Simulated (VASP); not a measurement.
Runs of VASP 6.6.1 on TaSeS. The cell holds a slab with vacuum, 3 atoms: a = 3.823 Å, b = 3.823 Å, c = 32.000 Å, α = 90.00°, β = 90.00°, γ = 120.00°. The cell was built by a generator and needn't be a form met in nature.

```tsv
cell	k mesh	gap on the mesh (eV)	largest force (eV/Å)	work function (eV)
P3m1, 135.02 Å³/atom	6 × 6 × 1	none	2.67	-
P3m1, 108.09 Å³/atom	6 × 6 × 1	none	(b)	-
the lower layer alone in the bilayer's cell	12 × 12 × 1	none	0.03	4.97
P3m1, 108.09 Å³/atom	15 × 15 × 1	none	0.17	-
P3m1, 106.88 Å³/atom	15 × 15 × 1	none	0.03	(a)
```

Alike in all rows: task single point; level PBE+D3(BJ); potentials or basis VASP PAW PBE potentials, release 64 (Ta_pv, S, Se); no spin polarisation; cutoff (eV) 520; smearing gaussian 0.1 eV.

Q: Fill in the values left out.

A: (a) 5.02; (b) 0.04.

A k mesh can miss the band edges, and the runs leave out spin-orbit coupling on Se, Ta.

A gap of «none» marks a metal or a gap under the smearing width.

Run times: 5 timed runs behind this (PBE+D3(BJ) single point; inputs of 3 atoms) took 63 s to 3.6 min of wall time each (median 2.7 min), on one MPI rank of Intel Xeon Platinum 8488C (Sapphire Rapids). Launch command: `mpirun -np 1 vasp_std > vasp.out`. The hosts were shared with other jobs, which can slow a run.
